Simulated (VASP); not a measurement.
```xyz
2
Lattice="0.0000 2.3599 2.3599 2.3599 0.0000 2.3599 2.3599 2.3599 0.0000" Properties=species:S:1:pos:R:3 pbc="T T T"
Cd     0.0000     0.0000     0.0000
O      2.3599     2.3599     2.3599
```

Calculation: MS2 meta-GGA, VASP's PBE PAW potentials (set 64) (plane waves; VASP). Numerical set-up: 520 eV cut-off, 15×15×15 Γ-centred mesh, tetrahedra with Blöchl corrections, potentials Cd O.

### Question
Give the energies of bands 2 to 10 at the high-symmetry points, in eV from the Fermi level.

### Answer

```json
[
 {"band": "2", "Γ": "-6.59", "X": "-7.04", "U": "-7.03", "L": "-7.54", "W": "-6.83"},
 {"band": "3", "Γ": "-6.59", "X": "-6.07", "U": "-6.62", "L": "-7.22", "W": "-6.72"},
 {"band": "4", "Γ": "-6.59", "X": "-5.91", "U": "-6.42", "L": "-7.22", "W": "-6.72"},
 {"band": "5", "Γ": "-6.33", "X": "-5.91", "U": "-6.00", "L": "-6.06", "W": "-5.91"},
 {"band": "6", "Γ": "-6.33", "X": "-5.72", "U": "-5.98", "L": "-6.06", "W": "-5.81"},
 {"band": "7", "Γ": "-1.28", "X": "-4.28", "U": "-3.35", "L": "-3.72", "W": "-2.95"},
 {"band": "8", "Γ": "-1.28", "X": "-2.26", "U": "-2.80", "L": "0.02", "W": "-2.95"},
 {"band": "9", "Γ": "-1.28", "X": "-2.26", "U": "-1.22", "L": "0.02", "W": "-1.79"},
 {"band": "10", "Γ": "-0.37", "X": "4.25", "U": "5.79", "L": "4.55", "W": "6.37"}
]
```

It has no gap at this level: it comes out as a metal or semimetal.

The compound is CdO in the rock salt structure. It was relaxed first.
